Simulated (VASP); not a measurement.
# NdS (F-43m) in VASP: a series of runs

NdS is run at these levels: PBE; tasks: single point.

Everything below comes from runs of VASP 6.6.1. Logs are shortened: lines on timing, memory, paths and dates and some standing lists are left out, and cuts for length are marked.

### 1 The cell of the first run

It takes space group F-43m (No. 216, cubic). Conventional cell: a = 6.191 Å, b = 6.191 Å, c = 6.191 Å, α = 90.00°, β = 90.00°, γ = 90.00°. Within 3.5 Å of Nd (site symmetry -43m) lie 4 S at 2.68 Å. Within 3.5 Å of S (site symmetry -43m) lie 4 Nd at 2.68 Å.

### 2 Single point, PBE, collinear spin, ferromagnetic start

INCAR reads:

```
SYSTEM = NdS
ALGO     = Normal         ! electronic algorithm
EDIFF    = 1E-6           ! SCF threshold, eV
ENCUT    = 600            ! plane-wave cutoff, eV
GGA      = PE             ! functional
GGA_COMPAT= .FALSE.      
ISIF     = 2              ! what is computed and relaxed
ISMEAR   = 0              ! smearing method
ISPIN    = 2              ! spin polarisation
LASPH    = .TRUE.         ! aspherical terms in the spheres
LCHARG   = .TRUE.         ! write CHGCAR
LELF     = .TRUE.         ! ELF
LMAXMIX  = 6              ! l up to which the mixer works
LORBIT   = 11             ! projections on sites
LREAL    = .FALSE.        ! projectors in reciprocal space
LVHAR    = .TRUE.       
LWAVE    = .FALSE.        ! write WAVECAR
MAGMOM   = 3 0            ! initial moments
NBANDS   = 21             ! bands
NELM     = 200            ! most SCF steps
PREC     = Accurate       ! precision mode
SIGMA    = 0.05           ! smearing width, eV
```

KPOINTS reads:

```
k-points
0
G
  5 5 5
  0 0 0
```

POSCAR reads:

```
NdS
1.0
    0.0000000000      3.0953554000      3.0953554000
    3.0953554000      0.0000000000      3.0953554000
    3.0953554000      3.0953554000      0.0000000000
Nd S
1 1
Direct
    0.0000000000      0.0000000000      0.0000000000
    0.2500000000      0.2500000000      0.2500000000
```

Potentials or basis: VASP PAW PBE potentials, release 64 (Nd, S).

On the command line:

```bash
cat potpaw_PBE.64/Nd/POTCAR potpaw_PBE.64/S/POTCAR > POTCAR
mpirun -np 1 vasp_std > vasp.out
```

OUTCAR:

```text
SYSTEM = NdS
   EDIFF = 1E-6
   ENCUT = 600
   GGA = PE
   ISIF = 2
   ISMEAR = 0
   ISPIN = 2
   LASPH = .TRUE.
   LORBIT = 11
   LREAL = .FALSE.
   NELM = 200
   PREC = Accurate

 ion  position               nearest neighbor table
   1  0.000  0.000  0.000-   2 2.68   2 2.68   2 2.68   2 2.68
   2  0.250  0.250  0.250-   1 2.68   1 2.68   1 2.68   1 2.68

  LATTYP: Found a face centered cubic cell.
 ALAT       =     6.1907108000

  Lattice vectors:

 A1 = (   0.0000000000,   3.0953554000,   3.0953554000)
 A2 = (   3.0953554000,   0.0000000000,   3.0953554000)
 A3 = (   3.0953554000,   3.0953554000,   0.0000000000)

Analysis of symmetry for initial positions (statically):
=====================================================================
 Subroutine PRICEL returns:
 Original cell was already a primitive cell.

 Routine SETGRP: Setting up the symmetry group for a
 face centered cubic supercell.

 Subroutine GETGRP returns: Found 24 space group operations
 (whereof 24 operations were pure point group operations)
 out of a pool of 48 trial point group operations.

The static configuration has the point symmetry T_d .

Analysis of symmetry for dynamics (positions and initial velocities):
=====================================================================
 Subroutine PRICEL returns:
 Original cell was already a primitive cell.

 Routine SETGRP: Setting up the symmetry group for a
 face centered cubic supercell.

 Subroutine GETGRP returns: Found 24 space group operations
 (whereof 24 operations were pure point group operations)
 out of a pool of 48 trial point group operations.

The dynamic configuration has the point symmetry T_d .

Analysis of structural, dynamic, and magnetic symmetry:
=====================================================================
 Subroutine PRICEL returns:
 Original cell was already a primitive cell.

 Routine SETGRP: Setting up the symmetry group for a
 face centered cubic supercell.

 Subroutine GETGRP returns: Found 24 space group operations
 (whereof 24 operations were pure point group operations)
 out of a pool of 48 trial point group operations.

The overall configuration has the point symmetry T_d .

 Subroutine INISYM returns: Found 24 space group operations
 (whereof 24 operations are pure point group operations),
 and found     1 'primitive' translations

[... 100 lines left out ...]
  volume/ion in A,a.u.               =      29.66       200.14
  Fermi-wavevector in a.u.,A,eV,Ry     =   1.139456  2.153260 17.665267  1.298360
  Thomas-Fermi vector in A             =   2.276160
   LORBIT       =     11    0 simple, 1 ext, 2 COOP (PROOUT), +10 PAW based schemes
   GGA     = PE    functional components
   LHFCALC =     F    Hartree Fock is set to
   AEXX    =    0.0000 exact exchange contribution
   IVDW    =     0    specifies the selected vdW correction
   LEPSILON=     F    determine dielectric tensor
   LRPA    =     F    only Hartree local field effects (RPA)
 spin polarized calculation
 Gauss-broadening in eV      SIGMA  =   0.05
  energy-cutoff  :      600.00
  volume of cell :       59.31
 maximum number of plane-waves:      1996
   NGX = 17   NGY = 17   NGZ = 17

 number of electron      20.0000003 magnetization       3.9991996

 Free energy of the ion-electron system (eV)
  ---------------------------------------------------
  ext. energy  EPLUGINS =         0.00000000
  ---------------------------------------------------
  free energy    TOTEN  =       -13.92591221 eV

  energy without entropy =      -13.91893005  energy(sigma->0) =      -13.92242113

 E-fermi :   4.7192     XC(G=0):  -9.0306

 val. band max:        4.7008636246   @ k =  -0.2000   0.2000   0.0000
 cond. band min:       4.7488209423   @ k =  -0.4000   0.2000   0.0000
 fundamental gap:      0.0479573176
 Fermi energy:         4.7192329996

 spin component 1

 k-point     1 :       0.0000    0.0000    0.0000
  band No.  band energies     occupation
      1     -32.8462      1.00000
      2     -14.1168      1.00000
      3     -14.1168      1.00000
      4     -14.1168      1.00000
      5      -8.9612      1.00000
      6       0.1948      1.00000
[... 229 lines left out ...]
     20       9.5686      0.00000
     21      10.7199      0.00000
 Fermi energy:         4.7192329996

 spin component 2

 k-point     1 :       0.0000    0.0000    0.0000
  band No.  band energies     occupation
      1     -31.2427      1.00000
      2     -12.8822      1.00000
      3     -12.8822      1.00000
      4     -12.8822      1.00000
      5      -8.9214      1.00000
      6       0.4024      1.00000
[... 229 lines left out ...]
     20      10.3565      0.00000
     21      11.4116      0.00000

------------------------ aborting loop because EDIFF is reached ----------------------------------------

  FORCE on cell =-STRESS in cart. coord.  units (eV):
  Direction    XX          YY          ZZ          XY          YZ          ZX
  --------------------------------------------------------------------------------------
  -------------------------------------------------------------------------------------
  Total        2.5768172      2.5768172      2.5768172      0.0000000      0.0000000      0.0000000
  in kB       69.6037508     69.6037508     69.6037508      0.0000000      0.0000000      0.0000000
  external PRESSURE =      69.6037508 kB  Pullay stress =       0.0000000 kB

 VOLUME and BASIS-vectors are now :
 -----------------------------------------------------------------------------
  energy-cutoff  :      600.00
  volume of cell :       59.31
      direct lattice vectors                 reciprocal lattice vectors
     0.000000000  3.095355400  3.095355400    -0.161532340  0.161532340  0.161532340
     3.095355400  0.000000000  3.095355400     0.161532340 -0.161532340  0.161532340
     3.095355400  3.095355400  0.000000000     0.161532340  0.161532340 -0.161532340

 POSITION                                       TOTAL-FORCE (eV/Angst)
 -----------------------------------------------------------------------------------
      0.00000      0.00000      0.00000         0.000000      0.000000      0.000000
      1.54768      1.54768      1.54768        -0.000000     -0.000000     -0.000000
 -----------------------------------------------------------------------------------
    total drift:                                0.000000      0.000000     -0.000000

  FREE ENERGIE OF THE ION-ELECTRON SYSTEM (eV)
  ---------------------------------------------------
  free  energy   TOTEN  =       -13.9259122054 eV

  energy  without entropy=      -13.9189300541  energy(sigma->0) =      -13.92242113

 total charge

# of ion       s       p       d       f       tot
--------------------------------------------------
    1        1.991   5.461   0.485   3.335  11.272
    2        1.332   2.496   0.000   0.000   3.828
--------------------------------------------------
tot          3.323   7.957   0.485   3.335  15.100

 magnetization (x)

# of ion       s       p       d       f       tot
--------------------------------------------------
    1       -0.011  -0.106   0.142   3.263   3.288
    2       -0.003  -0.044   0.000   0.000  -0.047
--------------------------------------------------
tot         -0.014  -0.150   0.142   3.263   3.241
```

OSZICAR:

```text
N       E                     dE             d eps       ncg     rms          rms(c)
DAV:   1     0.157514405629E+03    0.15751E+03   -0.84224E+03  1058   0.242E+03
DAV:   2     0.650413958750E+01   -0.15101E+03   -0.13449E+03  1398   0.304E+02
[... 12 lines left out ...]
DAV:  15    -0.139258872834E+02   -0.45802E-03   -0.14066E-03  1244   0.408E-01    0.163E-01
DAV:  16    -0.139259243275E+02   -0.37044E-04   -0.52937E-04  1382   0.232E-01    0.108E-01
DAV:  17    -0.139259134680E+02    0.10860E-04   -0.84555E-05  1430   0.109E-01    0.509E-02
DAV:  18    -0.139259104027E+02    0.30652E-05   -0.37581E-05  1329   0.103E-01    0.274E-02
DAV:  19    -0.139259124193E+02   -0.20166E-05   -0.16028E-05  1180   0.383E-02    0.112E-02
DAV:  20    -0.139259122054E+02    0.21388E-06   -0.88855E-07   752   0.155E-02
   1 F= -.13925912E+02 E0= -.13922421E+02  d E =-.698215E-02  mag=     3.9999
```

stdout:

```text
POSCAR found type information on POSCAR NdS
 POSCAR found :  2 types and       2 ions
 scaLAPACK will be used
 LDA part: xc-table for (Slater+PW92), standard interpolation
 POSCAR, INCAR and KPOINTS ok, starting setup
 FFT: planning ... GRIDC
 FFT: planning ... GRID_SOFT
 FFT: planning ... GRID
 WAVECAR not read
 entering main loop
```

It took 2.5 min on 1 thread of Intel Xeon 8259CL, shared host; peak memory 0.25 GiB.

Results:

| Quantity | Value |
| --- | --- |
| Free energy | -13.9259 eV |
| Pressure | 7.0 GPa |
| Net moment | 4.00 μB per cell |
| Site moments | Nd +3.29; S -0.05 μB |
| Valence electrons inside the program's atomic spheres | Nd 11.27; S 3.83 |

Caveat: the magnetic or orbital state may not be the lowest; spin-orbit coupling is left out, which moves the levels of the heavy elements; without U or exact exchange the f levels are misplaced, which can shift volumes. The state reached can hang on the start; a lower one may exist.

(Part 1 of 2 ends here.)
